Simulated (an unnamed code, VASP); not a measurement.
## LaMnAs3 in VASP and in the unnamed code

INCAR

```
SYSTEM = LaMnAs3
PREC = Accurate
ENCUT = 520
EDIFF = 1E-6
ISMEAR = -1
SIGMA = 0.1
LREAL = .False.
LASPH = .True.
NELM = 150
ALGO = Fast
ISIF = 2
LWAVE = .False.
LCHARG = .False.
LMAXMIX = 6
LDAU = .True.
LDAUTYPE = 2
LDAUL = 3 -1 -1
LDAUU = 5 0 0
LDAUJ = 0 0 0
LDAUPRINT = 1
GGA = PE
NBANDS = 28
```

File KPOINTS:

```
Automatic mesh
0
Gamma
  4 4 4
  0 0 0
```

File POSCAR:

```
LaMnAs3
1.0
    4.5739020000      0.0000000000      0.0000000000
    0.0000000000      4.5739020000      0.0000000000
    0.0000000000      0.0000000000      4.5739020000
La As Mn
1 3 1
Direct
    0.0000000000      0.0000000000      0.0000000000
    0.5000000000      0.5000000000      0.0000000000
    0.0000000000      0.5000000000      0.5000000000
    0.5000000000      0.0000000000      0.5000000000
    0.5000000000      0.5000000000      0.5000000000
```

Input for the unnamed code:

```yaml
crystal:
  lattice:
    - [4.573902, 0.0, 0.0]
    - [0.0, 4.573902, 0.0]
    - [0.0, 0.0, 4.573902]
  atoms:
    - { symbol: La, position: [0.0, 0.0, 0.0] }
    - { symbol: As, position: [0.5, 0.5, 0.0] }
    - { symbol: As, position: [0.0, 0.5, 0.5] }
    - { symbol: As, position: [0.5, 0.0, 0.5] }
    - { symbol: Mn, position: [0.5, 0.5, 0.5] }
  symmetry: { tolerance: 0.0003 }
kpoints:
  mp_grid: { grid: [4, 4, 4], shift: [0, 0, 0] }
magnetization:
  spin_polarized: false
scf:
  occupations: { method: fermi_dirac }
hamiltonian:
  pseudopotentials: { kind: paw }
  xc: pbe
  hubbard: { sites: [{ species: La, l: f, u_eff: 5.0 }], double_counting: fll }
basis:
  ecutwfc: 420
output:
  forces: true
  stress: true
  eigenvalues: true
  write_density: true
  write_potential: true
  elf: true
  volumetric_format: npy
```

The cell was built by a generator and needn't be a form met in nature.

Alike in both runs: task single point; functional PBE; k mesh 4 × 4 × 4; no spin polarisation; Hubbard terms La f U = 5.0 eV.

```csv
,VASP,unnamed code
version,VASP 6.6.1,unnamed code
potentials or method,"VASP PAW PBE potentials, release 64 (La, As, Mn_pv)",PAW plane waves
plane-wave cutoff (eV),520,420
occupations,"fermi-dirac, width 0.1 eV",fermi-dirac
valence electrons in the cell,39,71
```

```csv
,VASP,unnamed code,unnamed code less VASP
gap on the k mesh at the Fermi level (eV),none,none,-
pressure (GPa),11.8,11.9,+0.07
```

The programs project onto different local orbitals, so the same U acts differently. A gap of «none» marks a metal or a gap that the smearing closes. The two sets of potentials don't hold the same shells in valence. The unnamed code warned: «filled_band_counts_differ_across_k_points».

Caveats: U without spin polarisation on a metal has little footing; the U is typed as a test and isn't derived for this compound. The runs have no spin-orbit coupling, so splittings on La are missing. Spin polarisation is off, so any magnetic state and its effect on volume and gap are missing.

Run times:

|  | VASP | unnamed code |
| --- | --- | --- |
| wall time | not given | 7.4 s |
| run on | 1 core | 1 thread |
| processor | Intel Xeon Platinum 8488C (Sapphire Rapids) | Intel Xeon Platinum 8488C (Sapphire Rapids) |
| launch command | `mpirun -np 1 vasp_std > vasp.out` | `dft run input.yaml --threads 1 --pin off --max-ram 2560MiB --backend cpu --events-out ev --progress --plain --runs-dir out` |

Each time is that of a single run on a shared host, so it is rough. A time includes anything else that the run computed. The unnamed code was a development build. These times show the scale of the cost.
